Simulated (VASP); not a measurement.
CdIr:

```xyz
2
Lattice="3.2839 0.0000 0.0000 0.0000 3.2839 0.0000 0.0000 0.0000 3.3862" Properties=species:S:1:pos:R:3 pbc="T T T"
Cd    0.0000    0.0000    2.5142
Ir    1.6420    1.6420    0.0634
```

The cell was built by a generator and needn't be a form met in nature.

- Program: VASP 6.6.1
- Task: relaxation of the atoms
- Functional: PBEsol
- Potentials or basis: VASP PAW PBE potentials, release 64 (Cd, Ir)
- Cutoff: 520 eV
- k mesh: 8 × 8 × 8
- Occupations: methfessel-paxton, width 0.1 eV
- Spin: no spin polarisation

At the start: pressure 12.7 GPa; volume 18.26 Å³/atom.

Problem. Where does the relaxation end?

Solution. Over 17 steps the energy falls by 725.8 meV/atom; space group P4/mmm (No. 123, to 0.05 Å).

Step by step:
| step | energy change (eV) | largest force (eV/Å) | pressure (GPa) |
| --- | --- | --- | --- |
| 1 | 0.0000 | 3.4172 | 12.74 |
| 2 | -0.9535 | 2.2582 | -5.74 |
| 3 | -1.4491 | 0.1703 | -15.98 |
| 4 | -1.4517 | 0.0109 | -16.05 |
| 5 | -1.4512 | 0.0762 | -16.03 |
| 6 | -1.4512 | 0.0733 | -16.04 |
| 7 | -1.4512 | 0.0689 | -16.03 |
| 8 | -1.4512 | 0.0699 | -16.03 |
| 9 | -1.4512 | 0.0705 | -16.03 |
| 10 | -1.4512 | 0.0703 | -16.04 |
| 11 | -1.4513 | 0.0696 | -16.03 |
| 12 | -1.4513 | 0.0682 | -16.04 |
| 13 | -1.4513 | 0.0654 | -16.03 |
| 14 | -1.4513 | 0.0598 | -16.03 |
| 15 | -1.4514 | 0.0488 | -16.04 |
| 16 | -1.4516 | 0.0318 | -16.04 |
| 17 | -1.4517 | 0.0008 | -16.05 |

Final structure:
```
Cd Ir
1.0
     3.28391    0.00000    0.00000
     0.00000    3.28391    0.00000
     0.00000    0.00000    3.38618
Cd Ir
1 1
Direct
  0.00000 0.00000 0.63065
  0.50000 0.50000 0.13056
```

Caveat: the PAW data sets were made with another functional, which shifts forces and pressure a little.

Run time: the PBEsol relaxation behind this (2 atoms in its input) took 1.7 min on one MPI rank of Intel Xeon Platinum 8488C (Sapphire Rapids). The command was `mpirun -np 1 vasp_std > vasp.out`. The host was shared with other jobs.
